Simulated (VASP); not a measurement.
A convergence study with VASP on Hf (hcp): a few settings are varied, all else stays as given below, so the limit is that of these other settings. The cell's lengths are 1 % over those of the tabulated start and one atom is moved, so it is off equilibrium.

```
CELL_PARAMETERS angstrom
      1.61095    -2.79025     0.00000
      1.61095     2.79025     0.00000
      0.00000     0.00000     5.10050
ATOMIC_POSITIONS crystal
  Hf 0.33333 0.66667 0.25000
  Hf 0.68548 0.35214 0.75000
```

Calculation: PBE GGA, VASP's PBE PAW potentials (set 64) (plane waves; VASP 6.6.1). The last row used: LREAL = Auto, 600 eV cut-off, 11×11×6 Γ-centred mesh, first-order Methfessel-Paxton smearing of 0.10 eV, potentials Hf_pv.

```csv
setting,E (eV/atom),pressure (GPa),largest force (eV/Å),plane waves
"ENCUT = 300, LREAL = .FALSE., PREC = Normal",-9.9153,-2.38,0.132,557
"ENCUT = 400, LREAL = .FALSE., PREC = Normal",-9.9179,-2.10,0.131,842
"ENCUT = 500, LREAL = .FALSE., PREC = Normal",-9.9186,-2.04,0.131,1194
"ENCUT = 600, LREAL = .FALSE., PREC = Normal",-9.9189,-2.03,0.131,1562
"ENCUT = 500, LREAL = .FALSE., PREC = Accurate",-9.9186,-2.04,0.131,1194
"ENCUT = 600, LREAL = .FALSE., PREC = Accurate",-9.9189,-2.03,0.131,1562
"ENCUT = 300, LREAL = Auto, PREC = Normal",-9.9155,-2.38,0.131,557
"ENCUT = 400, LREAL = Auto, PREC = Normal",[?],[?],0.131,842
"ENCUT = 500, LREAL = Auto, PREC = Normal",-9.9187,-2.04,0.130,1194
"ENCUT = 600, LREAL = Auto, PREC = Normal",-9.9191,-2.03,0.131,1562
"ENCUT = 300, LREAL = Auto, PREC = Accurate",-9.9158,-2.37,0.131,557
"ENCUT = 400, LREAL = Auto, PREC = Accurate",-9.9181,-2.10,0.131,842
"ENCUT = 500, LREAL = Auto, PREC = Accurate",-9.9189,-2.04,0.132,1194
"ENCUT = 600, LREAL = Auto, PREC = Accurate",-9.9192,-2.03,0.131,1562
```

### Question
Fill in the missing entries.

### Answer

- ENCUT = 400, LREAL = Auto, PREC = Normal, E (eV/atom): -9.9177
- ENCUT = 400, LREAL = Auto, PREC = Normal, pressure (GPa): -2.11

Left out are rungs that failed or repeat a setting and relaxations that didn't move; long series are thinned to 24 rows.

The compound is Hf in the hcp structure. The cell was not relaxed at this level, it is distorted from the ideal structure.
